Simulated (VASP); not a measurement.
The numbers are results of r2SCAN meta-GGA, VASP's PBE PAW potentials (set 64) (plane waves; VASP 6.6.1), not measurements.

Input for VASP

### KPOINTS
```
Automatic mesh
0
Gamma
10 10 1
0 0 0
```

### INCAR
```
! general
SYSTEM  = Pd(100) slab
PREC    = Normal
ENCUT   = 400   ! plane-wave cut-off (eV)
LREAL   = F   ! projection in real space or not
LASPH   = T   ! aspherical one-centre terms

! electronic loop
EDIFF   = 1E-6   ! SCF stop (eV)
NELM    = 100
NELMIN  = 4
ALGO    = Normal
LMAXMIX = 4
LMIXTAU = T

! smearing
ISMEAR  = 1
SIGMA   = 0.1

! functional
METAGGA = R2SCAN

! output
LWAVE   = F
LCHARG  = F
LORBIT  = 11   ! lm-projected
LVHAR   = T

! other
LDIPOL  = T
IDIPOL  = 3
DIPOL   = 0.5 0.5 0.5
```

**POSCAR**
```
Pd(100) slab
1
    2.7681440815     0.0000000000     0.0000000000
    0.0000000000     2.7681440815     0.0000000000
    0.0000000000     0.0000000000    26.8396694786
Pd
6
Direct
  0.0000000000   0.5000000000   0.3193566355
  0.5000000000   0.0000000000   0.3914011569
  0.0000000000   0.5000000000   0.4636860948
  0.5000000000   0.0000000000   0.5363139052
  0.0000000000   0.5000000000   0.6085988431
  0.5000000000   0.0000000000   0.6806433645
```

POTCAR, in this order: Pd (PBE.64 set). Program: vasp_std. Read from the step before: WAVECAR.

What VASP printed:

OUTCAR:
```
 ion  position               nearest neighbor table
   1  0.000  0.500  0.319-   2 2.75   2 2.75   2 2.75   2 2.75
   2  0.500  0.000  0.391-   1 2.75   1 2.75   1 2.75   1 2.75   3 2.76   3 2.76   3 2.76   3 2.76
  LATTYP: Found a simple tetragonal cell.
 ALAT       =     2.7681440815
 C/A-ratio  =     9.6959076870
 Subroutine PRICEL returns:
 Original cell was already a primitive cell.
 Subroutine GETGRP returns: Found 16 space group operations
The static configuration has the point symmetry D_2d.
 The point group associated with its full space group is D_4h.
The dynamic configuration has the point symmetry D_2d.
 Subroutine INISYM returns: Found 16 space group operations
 Subroutine IBZKPT returns following result:
 Found     21 irreducible k-points:

 Following reciprocal coordinates:
            Coordinates               Weight
  0.000000  0.000000  0.000000      1.000000
  0.100000  0.000000  0.000000      4.000000
  0.200000  0.000000  0.000000      4.000000
  0.300000  0.000000  0.000000      4.000000
  0.400000  0.000000  0.000000      4.000000
  0.500000  0.000000  0.000000      2.000000
  0.100000  0.100000  0.000000      4.000000
  0.200000  0.100000  0.000000      8.000000
  0.300000  0.100000  0.000000      8.000000
  0.400000  0.100000  0.000000      8.000000
  0.500000  0.100000  0.000000      4.000000
  0.200000  0.200000  0.000000      4.000000
  0.300000  0.200000  0.000000      8.000000
  0.400000  0.200000  0.000000      8.000000
  0.500000  0.200000  0.000000      4.000000
  0.300000  0.300000  0.000000      4.000000
  0.400000  0.300000  0.000000      8.000000
  0.500000  0.300000  0.000000      4.000000
  0.400000  0.400000  0.000000      4.000000
  0.500000  0.400000  0.000000      4.000000
  0.500000  0.500000  0.000000      1.000000
   k-points           NKPTS =     21   k-points in BZ     NKDIM =     21   number of bands    NBANDS=     36
...
```

File OSZICAR:
```
       N       E                     dE             d eps       ncg     rms          rms(c)
DAV:   1    -0.136056406923E+03   -0.13606E+03   -0.24018E-04  1556   0.110E-01    0.706E-02
DAV:   2    -0.136059032898E+03   -0.26260E-02   -0.13706E-02  1808   0.837E-01    0.535E-01
DAV:   3    -0.136056331654E+03    0.27012E-02   -0.95827E-03  1884   0.702E-01    0.513E-02
DAV:   4    -0.136056323567E+03    0.80871E-05   -0.15720E-04  1560   0.969E-02    0.208E-02
DAV:   5    -0.136056345721E+03   -0.22154E-04   -0.15210E-05  1516   0.309E-02    0.607E-03
DAV:   6    -0.136056331163E+03    0.14558E-04   -0.49844E-06  1312   0.199E-02    0.392E-03
DAV:   7    -0.136056337547E+03   -0.63840E-05   -0.52595E-07   936   0.646E-03    0.370E-03
DAV:   8    -0.136056327464E+03    0.10083E-04   -0.68737E-07   924   0.667E-03    0.582E-04
DAV:   9    -0.136056333202E+03   -0.57382E-05   -0.22181E-07   844   0.353E-03    0.259E-04
DAV:  10    -0.136056333311E+03   -0.10838E-06   -0.35027E-07   908   0.528E-03
   1 F= -.13605633E+03 E0= -.13605651E+03  d E =0.526548E-03
```

File OUTCAR:
```
------------------------ aborting loop because EDIFF is reached ----------------------------------------
  FORCE on cell =-STRESS in cart. coord.  units (eV):
  Direction    XX          YY          ZZ          XY          YZ          ZX
  --------------------------------------------------------------------------------------
  Total       -2.3897813     -2.3897813     -0.2554275      0.0000000      0.0000000      0.0000000
  in kB      -18.6171924    -18.6171924     -1.9898650      0.0000000      0.0000000      0.0000000
  external PRESSURE =     -13.0747499 kB  Pullay stress =       0.0000000 kB
  volume of cell :      205.66
      direct lattice vectors                 reciprocal lattice vectors
     2.768144082  0.000000000  0.000000000     0.361252872  0.000000000  0.000000000
     0.000000000  2.768144082  0.000000000     0.000000000  0.361252872  0.000000000
     0.000000000  0.000000000 26.839669479     0.000000000  0.000000000  0.037258283
 POSITION                                       TOTAL-FORCE (eV/Angst)
 -----------------------------------------------------------------------------------
      0.00000      1.38407      8.57143         0.000000      0.000000      0.003167
      1.38407      0.00000     10.50508        -0.000000      0.000000     -0.002390
      0.00000      1.38407     12.44518        -0.000000      0.000000      0.007769
      1.38407      0.00000     14.39449        -0.000000      0.000000     -0.007769
      0.00000      1.38407     16.33459         0.000000      0.000000      0.002390
      1.38407      0.00000     18.26824        -0.000000      0.000000     -0.003167
 -----------------------------------------------------------------------------------
    total drift:                                0.000000      0.000000     -0.000000
  FREE ENERGIE OF THE ION-ELECTRON SYSTEM (eV)
  ---------------------------------------------------
  free  energy   TOTEN  =      -136.0563333107 eV

  energy  without entropy=     -136.0568598588  energy(sigma->0) =     -136.05650883

 total charge

# of ion       s       p       d       tot
------------------------------------------
    1        0.459   0.287   8.554   9.300
    2        0.503   0.453   8.492   9.448
    3        0.510   0.450   8.498   9.459
    4        0.510   0.450   8.498   9.459
    5        0.503   0.453   8.492   9.448
    6        0.459   0.287   8.554   9.300
--------------------------------------------------
tot          2.944   2.381  51.088  56.413
```
(Selected blocks of OUTCAR.)

**OUTCAR**
```
 val. band max:        1.2075096131   @ k =   0.4000   0.0000   0.0000

 cond. band min:       1.2254100970   @ k =   0.5000   0.4000   0.0000


 Fermi energy:         1.2121467153

 k-point     1 :       0.0000    0.0000    0.0000
  band No.  band energies     occupation
      1      -5.5783      2.00000
      2      -4.7228      2.00000
      3      -4.0802      2.00000
      4      -3.8367      2.00000
      5      -3.8343      2.00000
      6      -3.4657      2.00000
      7      -3.4153      2.00000
      8      -3.1953      2.00000
      9      -2.9457      2.00000
     10      -2.3935      2.00000
     11      -1.9064      2.00000
     12      -1.6626      2.00000
     13      -1.5247      2.00000
     14      -1.5247      2.00000
     15      -1.0709      2.00000
     16      -1.0709      2.00000
     17      -0.5533      2.00000
     18      -0.3981      2.00000
     19      -0.3981      2.00000
     20      -0.3439      2.00000
     21      -0.0897      2.00000
     22      -0.0195      2.00000
     23       0.1083      2.00000
     24       0.2109      2.00000
     25       0.3559      2.00000
     26       0.3559      2.00000
     27       0.5245      2.00000
     28       0.8355      2.00000
     29       1.0428      2.03764
     30       1.0428      2.03764
     31       1.1101      2.05416
     32       1.1714      1.63018
     33       1.4240     -0.01071
     34       1.4240     -0.01071
     35       1.6497     -0.00000
     36       3.2788      0.00000

 k-point     2 :       0.1000    0.0000    0.0000
  band No.  band energies     occupation
      1      -5.3421      2.00000
      2      -4.5183      2.00000
      3      -3.9382      2.00000
      4      -3.6865      2.00000
      5      -3.6823      2.00000
      6      -3.3392      2.00000
      7      -3.2465      2.00000
      8      -3.0759      2.00000
      9      -2.7879      2.00000
     10      -2.3035      2.00000
     11      -1.8808      2.00000
     12      -1.5666      2.00000
...
```

The cell is a thin slab with vacuum, built from Pd (fcc): (100) face.
